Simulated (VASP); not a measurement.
OSZICAR of a VASP run on ZrO2 (fluorite):

**OSZICAR**
```
       N       E                     dE             d eps       ncg     rms          rms(c)
DAV:   1     0.214314906779E+03    0.21431E+03   -0.16194E+04   928   0.177E+03
DAV:   2    -0.285486430696E+02   -0.24286E+03   -0.23761E+03  1208   0.420E+02
DAV:   3    -0.373144988671E+02   -0.87659E+01   -0.87580E+01  1416   0.809E+01
DAV:   4    -0.375000995768E+02   -0.18560E+00   -0.18558E+00  1304   0.866E+00
DAV:   5    -0.375030882040E+02   -0.29886E-02   -0.29886E-02  1264   0.862E-01    0.271E+01
DAV:   6    -0.315422602767E+02    0.59608E+01   -0.34617E+01  1008   0.463E+01    0.113E+01
DAV:   7    -0.314352887434E+02    0.10697E+00   -0.14132E+00  1272   0.994E+00    0.705E+00
DAV:   8    -0.313755458160E+02    0.59743E-01   -0.16898E-01  1208   0.418E+00    0.407E-01
DAV:   9    -0.313747371496E+02    0.80867E-03   -0.15238E-02  1208   0.903E-01    0.320E-01
DAV:  10    -0.313747586581E+02   -0.21508E-04   -0.41264E-03  1144   0.643E-01    0.137E-01
DAV:  11    -0.313747543767E+02    0.42814E-05   -0.12919E-03  1160   0.305E-01    0.115E-01
DAV:  12    -0.313747005961E+02    0.53781E-04   -0.26665E-04  1152   0.126E-01    0.448E-03
DAV:  13    -0.313747008896E+02   -0.29355E-06   -0.58040E-06  1048   0.219E-02
   1 F= -.31374701E+02 E0= -.31374701E+02  d E =-.313747E+02
       N       E                     dE             d eps       ncg     rms          rms(c)
DAV:   1    -0.313771662365E+02   -0.24656E-02   -0.82776E-02  1088   0.310E+00    0.615E-01
DAV:   2    -0.313749967445E+02    0.21695E-02   -0.77209E-03  1152   0.794E-01    0.234E-01
DAV:   3    -0.313745625505E+02    0.43419E-03   -0.17630E-03  1464   0.371E-01    0.447E-02
DAV:   4    -0.313745725528E+02   -0.10002E-04   -0.16125E-04  1456   0.963E-02    0.442E-02
DAV:   5    -0.313745931455E+02   -0.20593E-04   -0.15890E-05  1456   0.252E-02    0.218E-02
DAV:   6    -0.313746045172E+02   -0.11372E-04   -0.19513E-05  1488   0.269E-02    0.263E-03
DAV:   7    -0.313746045650E+02   -0.47856E-07   -0.35805E-07   512   0.536E-03
   2 F= -.31374605E+02 E0= -.31374605E+02  d E =0.963246E-04
       N       E                     dE             d eps       ncg     rms          rms(c)
DAV:   1    -0.313757089480E+02   -0.11044E-02   -0.30444E-02  1096   0.188E+00    0.370E-01
DAV:   2    -0.313749187713E+02    0.79018E-03   -0.28425E-03  1128   0.482E-01    0.141E-01
DAV:   3    -0.313747583120E+02    0.16046E-03   -0.63878E-04  1464   0.224E-01    0.269E-02
DAV:   4    -0.313747618734E+02   -0.35614E-05   -0.60905E-05  1440   0.591E-02    0.267E-02
DAV:   5    -0.313747693609E+02   -0.74875E-05   -0.58291E-06  1336   0.154E-02    0.135E-02
DAV:   6    -0.313747736713E+02   -0.43105E-05   -0.79000E-06  1464   0.171E-02    0.176E-03
DAV:   7    -0.313747736762E+02   -0.48640E-08   -0.17483E-07   472   0.359E-03
   3 F= -.31374774E+02 E0= -.31374774E+02  d E =-.727866E-04
```

Which electronic solver shows in the log?

It is blocked Davidson (ALGO = Normal, or the opening steps of other solvers). The INCAR had ALGO = Normal.

Can the final energy be trusted as converged?

The run converged. It stopped with EDIFF = 1E-6, NELM = 100, NSW = 40 and EDIFFG = -0.02 after 3 ionic steps (LDA (Ceperley-Alder, Perdew-Zunger), plane waves, VASP's LDA PAW potentials (set 64)).

The compound is ZrO2 in the fluorite structure, the high-temperature cubic form, which is unstable at 0 K; the monoclinic form is the stable one. This run relaxes it. Symmetry was kept, so distortions that lower it aren't found.
